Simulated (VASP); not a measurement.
Band gaps of Li2Se (antifluorite) from VASP (PAW), without and with spin-orbit coupling. Semilocal levels are at their own relaxed cell, hybrids and mBJ at PBE's; 0.00 means no gap at that level.

The cell of the LDA run:

```
CELL_PARAMETERS angstrom
      0.00000     2.92839     2.92839
      2.92839     0.00000     2.92839
      2.92839     2.92839     0.00000
ATOMIC_POSITIONS crystal
  Li 0.25000 0.25000 0.25000
  Li 0.75000 0.75000 0.75000
  Se 0.00000 0.00000 0.00000
```

```json
[
 {"level": "LDA", "gap without SOC (eV)": "2.74", "gap with SOC (eV)": "…", "shift (eV)": "…"},
 {"level": "r2SCAN", "gap without SOC (eV)": "3.45", "gap with SOC (eV)": "…", "shift (eV)": "…"}
]
```

Problem. What belongs in the gaps?

Solution. 
- LDA, gap with SOC (eV): 2.61
- LDA, shift (eV): -0.13
- r2SCAN, gap with SOC (eV): 3.33
- r2SCAN, shift (eV): -0.12

Only levels that ran to the end are used. Left out are those held back, those with too coarse a band path, GW runs whose mesh misses a band edge, hybrids' fits of cells that aren't cubic and levels without matching references; a question may draw on a part of the rest.

The compound is Li2Se in the antifluorite structure.
